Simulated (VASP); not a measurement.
VASP runs on Tl (hcp) share one base input (PBE GGA, plane waves, VASP's PBE PAW potentials (set 64)) and change the settings named in each case.

**POSCAR**
```
Tl
1
    1.7111920000    -2.9523330000     0.0000000000
    1.7111920000     2.9523330000     0.0000000000
    0.0000000000     0.0000000000     5.4418910000
Tl
2
Direct
  0.3333330000   0.6666670000   0.2500000000
  0.6953300000   0.3619960000   0.7500000000
```

**KPOINTS**
```
Automatic mesh
0
Gamma
11 11 6
0 0 0
```

### INCAR
```
# general
SYSTEM  = Tl
PREC    = Accurate
ENCUT   = 400
LREAL   = .FALSE.
LASPH   = .TRUE.

# electronic loop
EDIFF   = 1E-6
NELM    = 100
ALGO    = Normal
LMAXMIX = 4

# smearing
ISMEAR  = 1
SIGMA   = 0.1

# functional
GGA     = PE

# ions
ISIF    = 2

# output
LWAVE   = .FALSE.
LCHARG  = .FALSE.
```

POTCAR, in this order: Tl_d (PBE.64 set). Program: vasp_std.

| change | pressure (GPa) | electronic steps |
|---|---|---|
| base run | 4.93 | 11 |
| ALGO = Fast | 4.93 | 11 |
| ALGO = VeryFast | 4.93 | 18 |
| ALGO = All | 4.94 | 13 |
| ALGO = Damped | 4.95 | 19 |
| ALGO = Conjugate | 4.94 | 13 |

The compound is Tl in the hcp structure. The cell was not relaxed at this level, atoms are displaced from their ideal sites.
